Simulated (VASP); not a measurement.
Input and output of a VASP PBE single-point calculation on LuScO3 (strained cubic perovskite)

INCAR

```
ISMEAR = -1
LELF = .TRUE.
NBANDS = 27
IBRION = -1
PREC = Accurate
SIGMA = 0.02
EDIFF = 1E-7
LREAL = .FALSE.
LASPH = .TRUE.
GGA = PE
NSW = 0
LCHARG = .TRUE.
ISIF = 2
LWAVE = .FALSE.
NELM = 120
ENCUT = 520
```

KPOINTS

```
KPOINTS created by Atomic Simulation Environment
0
Gamma
6 6 6
0 0 0
```

KPOINTS_OPT

```
special points
4
Reciprocal
0.0000000000 0.0000000000 0.0000000000 1
0.0000000000 0.5000000000 0.0000000000 1
0.5000000000 0.5000000000 0.0000000000 1
0.5000000000 0.5000000000 0.5000000000 1
```

POSCAR

```
Lu Sc O
 1.0000000000000000
     3.9061131007999998    0.0000000000000000    0.0000000000000000
     0.0000000000000000    3.9061131007999998    0.0000000000000000
     0.0000000000000000    0.0000000000000000    3.9892086330000001
 Lu  Sc  O
   1   1   3
Cartesian
  0.0000000000000000  0.0000000000000000  0.0000000000000000
  1.9530565503999997  1.9530565503999997  1.9946043165000000
  1.9530565503999997  1.9530565503999997  0.0000000000000000
  1.9530565503999997  0.0000000000000000  1.9946043165000000
  0.0000000000000000  1.9530565503999997  1.9946043165000000
```

VASP ran with the recommended PBE PAW datasets (38 valence electrons in the cell).

Command

```
mpirun -np 1 vasp_std
```

OSZICAR

```
N       E                     dE             d eps       ncg     rms          rms(c)
DAV:   1     0.401492275328E+03    0.40149E+03   -0.19086E+04  3247   0.167E+03
DAV:   2     0.161087480803E+01   -0.39988E+03   -0.38718E+03  3461   0.673E+02
DAV:   3    -0.473078095628E+02   -0.48919E+02   -0.46857E+02  3809   0.207E+02
DAV:   4    -0.490462432825E+02   -0.17384E+01   -0.17289E+01  3712   0.325E+01
DAV:   5    -0.490896610760E+02   -0.43418E-01   -0.43332E-01  3530   0.485E+00    0.263E+01
DAV:   6    -0.404779172985E+02    0.86117E+01   -0.41684E+01  3880   0.535E+01    0.153E+01
DAV:   7    -0.402373392883E+02    0.24058E+00   -0.20319E+00  3952   0.137E+01    0.104E+01
DAV:   8    -0.401448688473E+02    0.92470E-01   -0.62585E-01  3616   0.925E+00    0.187E+00
DAV:   9    -0.401270599411E+02    0.17809E-01   -0.87548E-02  3712   0.266E+00    0.780E-01
DAV:  10    -0.401273861663E+02   -0.32623E-03   -0.48183E-03  3632   0.874E-01    0.188E-01
DAV:  11    -0.401272904871E+02    0.95679E-04   -0.69109E-04  3480   0.300E-01    0.490E-02
DAV:  12    -0.401272958892E+02   -0.54022E-05   -0.73995E-05  3690   0.968E-02    0.202E-02
DAV:  13    -0.401272966342E+02   -0.74497E-06   -0.14358E-05  3407   0.305E-02    0.933E-03
DAV:  14    -0.401272968344E+02   -0.20018E-06   -0.31571E-06  3632   0.204E-02    0.214E-03
DAV:  15    -0.401272968630E+02   -0.28555E-07   -0.41443E-07  3045   0.554E-03
   1 F= -.40127297E+02 E0= -.40127297E+02  d E =-.749484E-11
       N       E                     dE             ncg
DAV:   1     0.268514846629E+04   -0.37728E+04      311
DAV:   2     0.121177899494E+04   -0.14734E+04      341
DAV:   3     0.104070670339E+04   -0.17107E+03      386
DAV:   4     0.103000947438E+04   -0.10697E+02      360
DAV:   5     0.102959940591E+04   -0.41007E+00      336
DAV:   6     0.102958385702E+04   -0.15549E-01      376
DAV:   7     0.102958314861E+04   -0.70841E-03      328
DAV:   8     0.102958312929E+04   -0.19319E-04      376
DAV:   9     0.102958312816E+04   -0.11354E-05      288
DAV:  10     0.102958312806E+04   -0.10078E-06      296
DAV:  11     0.102958312805E+04   -0.55802E-08      184
```

From OUTCAR

```
k-points           NKPTS =     40   k-points in BZ     NKDIM =     40   number of bands    NBANDS=     27

   NELECT =      38.0000    total number of electrons

   dimension x,y,z NGX =    30 NGY =   30 NGZ =   30
   dimension x,y,z NGXF=    60 NGYF=   60 NGZF=   60

  energy-cutoff  :      520.00
  volume of cell :       60.87
      direct lattice vectors                 reciprocal lattice vectors
     3.906113101  0.000000000  0.000000000     0.256008972  0.000000000  0.000000000
     0.000000000  3.906113101  0.000000000     0.000000000  0.256008972  0.000000000
     0.000000000  0.000000000  3.989208633     0.000000000  0.000000000  0.250676285

 k-points in reciprocal lattice and weights: KPOINTS created by Atomic Simulation Env
   0.00000000  0.00000000  0.00000000       0.005
   0.16666667  0.00000000  0.00000000       0.019
   0.33333333  0.00000000  0.00000000       0.019
   0.50000000  0.00000000  0.00000000       0.009
   0.16666667  0.16666667  0.00000000       0.019
   0.33333333  0.16666667  0.00000000       0.037
   0.50000000  0.16666667  0.00000000       0.019
   0.33333333  0.33333333  0.00000000       0.019
   ...

 E-fermi :   3.8023

 k-point     1 :       0.0000    0.0000    0.0000
  band No.  band energies     occupation
      1     -42.4622      2.00000
      2     -23.6997      2.00000
      3     -23.6980      2.00000
      4     -23.6980      2.00000
      5     -21.3717      2.00000
      6     -21.3717      2.00000
      7     -21.3428      2.00000
      8     -13.8927      2.00000
      9     -12.9655      2.00000
     10     -12.9414      2.00000
     11       0.6526      2.00000
     12       0.7977      2.00000
     13       0.7977      2.00000
     14       2.0734      2.00000
     15       2.0751      2.00000
     16       2.0751      2.00000
     17       3.2259      2.00000
     18       3.3826      2.00000
     19       3.3826      2.00000
     20       5.7194      0.00000
     21       5.8845      0.00000
     22       6.1072      0.00000
     23       6.7425      0.00000
     24       6.7425      0.00000
     25       6.8658      0.00000
     26       9.9172      0.00000
     27       9.9555      0.00000

 k-point     2 :       0.1667    0.0000    0.0000
  band No.  band energies     occupation
      1     -42.4606      2.00000
      2     -23.7180      2.00000
      3     -23.6965      2.00000
      4     -23.6950      2.00000
      5     -21.4683      2.00000
      6     -21.3712      2.00000
      7     -21.3424      2.00000
      8     -13.7360      2.00000
      9     -12.9475      2.00000
     10     -12.7730      2.00000
     11       0.4636      2.00000
     12       0.6226      2.00000
     13       0.7542      2.00000
     14       1.6943      2.00000
     15       1.7702      2.00000
     16       1.7893      2.00000
     17       2.4791      2.00000
     18       3.1438      2.00000
     19       3.2948      2.00000
     20       6.2872      0.00000
     21       6.5406      0.00000
     22       6.6551      0.00000
     23       6.9080      0.00000
     24       7.3550      0.00000
     25       7.4730      0.00000
     26       9.6937      0.00000
     27      10.1343      0.00000

 k-point     3 :       0.3333    0.0000    0.0000
  band No.  band energies     occupation
      1     -42.4575      2.00000
      2     -23.7575      2.00000
      3     -23.6903      2.00000
      4     -23.6889      2.00000
      5     -21.6498      2.00000
      6     -21.3701      2.00000
      7     -21.3417      2.00000
      8     -13.4952      2.00000
      9     -12.9215      2.00000
     10     -12.3302      2.00000
     11      -0.0212      2.00000
     12       0.5918      2.00000
     13       0.6890      2.00000
     14       0.9522      2.00000
     15       1.1354      2.00000
     16       1.2294      2.00000
     17       1.2838      2.00000
     18       3.0358      2.00000
     19       3.1779      2.00000
     20       7.1448      0.00000
     21       7.3714      0.00000
     22       7.6355      0.00000
     23       8.3183      0.00000
     24       8.5986      0.00000
     25       8.7140      0.00000
     26       9.0356      0.00000
     27      10.4007      0.00000

 k-point     4 :       0.5000    0.0000    0.0000
  band No.  band energies     occupation
      1     -42.4559      2.00000
      2     -23.7770      2.00000
      3     -23.6871      2.00000
      4     -23.6859      2.00000
      5     -21.7355      2.00000
      6     -21.3696      2.00000
      7     -21.3413      2.00000
      8     -13.4016      2.00000
      9     -12.9087      2.00000
     10     -12.0668      2.00000
     11       0.0238      2.00000
     12       0.0399      2.00000
     13       0.6222      2.00000
     14       0.6854      2.00000
     15       0.8820      2.00000
     16       0.9474      2.00000
     17       1.0339      2.00000
     18       2.9952      2.00000
     19       3.1342      2.00000
     20       7.6268      0.00000
     21       7.8537      0.00000
     22       8.1041      0.00000
     23       8.4606      0.00000
     24       9.4024      0.00000
     25       9.5907      0.00000
     26      10.3139      0.00000
     27      10.3580      0.00000

 k-point     5 :       0.1667    0.1667    0.0000
  band No.  band energies     occupation
      1     -42.4591      2.00000
      2     -23.7176      2.00000
      3     -23.7141      2.00000
      4     -23.6937      2.00000
      5     -21.4727      2.00000
      6     -21.4575      2.00000
      7     -21.3415      2.00000
      8     -13.5797      2.00000
      9     -12.8443      2.00000
     10     -12.7007      2.00000
     11       0.0421      2.00000
     12       0.5889      2.00000
     13       0.8275      2.00000
     14       1.0820      2.00000
     15       1.5237      2.00000
     16       2.0522      2.00000
     17       2.3363      2.00000
     18       2.7097      2.00000
     19       3.0312      2.00000
     20       6.6915      0.00000
     21       6.7108      0.00000
     22       7.0591      0.00000
     23       7.4294      0.00000
     24       7.5461      0.00000
     25       8.1680      0.00000
     26       9.7862      0.00000
     27      10.1595      0.00000

 k-point     6 :       0.3333    0.1667    0.0000
  band No.  band energies     occupation
      1     -42.4559      2.00000
      2     -23.7570      2.00000
      3     -23.7115      2.00000
      4     -23.6881      2.00000
      5     -21.6415      2.00000
      6     -21.4583      2.00000
      7     -21.3397      2.00000
      8     -13.3638      2.00000
      9     -12.7719      2.00000
     10     -12.3024      2.00000
     11      -0.4771      2.00000
     12       0.4690      2.00000
     13       0.5472      2.00000
     14       0.7388      2.00000
     15       1.0580      2.00000
     16       1.0849      2.00000
     17       2.1348      2.00000
     18       2.5108      2.00000
     19       2.8823      2.00000
     20       7.3931      0.00000
     21       7.5833      0.00000
     22       7.8628      0.00000
     23       8.2126      0.00000
     24       8.6675      0.00000
     25       9.3227      0.00000
     26       9.3589      0.00000
     27      10.4915      0.00000

 k-point     7 :       0.5000    0.1667    0.0000
  band No.  band energies     occupation
      1     -42.4543      2.00000
      2     -23.7772      2.00000
      3     -23.7096      2.00000
      4     -23.6853      2.00000
      5     -21.7242      2.00000
      6     -21.4554      2.00000
      7     -21.3388      2.00000
      8     -13.2898      2.00000
      9     -12.7516      2.00000
     10     -12.0377      2.00000
     11      -0.6343      2.00000
     12       0.0224      2.00000
     13       0.5741      2.00000
     14       0.6456      2.00000
     15       0.6770      2.00000
     16       0.7996      2.00000
     17       2.1179      2.00000
     18       2.4273      2.00000
     19       2.8285      2.00000
     20       7.8890      0.00000
     21       8.1217      0.00000
     22       8.2188      0.00000
     23       8.9117      0.00000
     24       8.9138      0.00000
     25       9.4457      0.00000
     26      10.3442      0.00000
     27      10.5888      0.00000

 ...

  Total        4.0283452      4.0283452      1.3903361      0.0000000     -0.0000000      0.0000000
  in kB      106.0378415    106.0378415     36.5977177      0.0000000     -0.0000000      0.0000000
  external PRESSURE =      82.8911336 kB  Pullay stress =       0.0000000 kB

 POSITION                                       TOTAL-FORCE (eV/Angst)
 -----------------------------------------------------------------------------------
      0.00000      0.00000      0.00000         0.000000      0.000000      0.000000
      1.95306      1.95306      1.99460         0.000000      0.000000      0.000000
      1.95306      1.95306      0.00000         0.000000      0.000000      0.000000
      1.95306      0.00000      1.99460         0.000000      0.000000      0.000000
      0.00000      1.95306      1.99460         0.000000      0.000000      0.000000
 -----------------------------------------------------------------------------------
    total drift:                                0.000000      0.000000     -0.000000

  FREE ENERGIE OF THE ION-ELECTRON SYSTEM (eV)
  ---------------------------------------------------
  free  energy   TOTEN  =       -40.1272968630 eV

  energy  without entropy=      -40.1272968629  energy(sigma->0) =      -40.12729686
```

```
gap between bands v and c : 2.34 eV
least direct gap          : 2.34 eV
pressure                  : 8.3 GPa
```

Band v is the last that the valence electrons fill when counted band by band, and c is the next.

The run took about 80 s on one core of a shared host (Intel Xeon Platinum 8488C) and held 0.25 GiB at most.
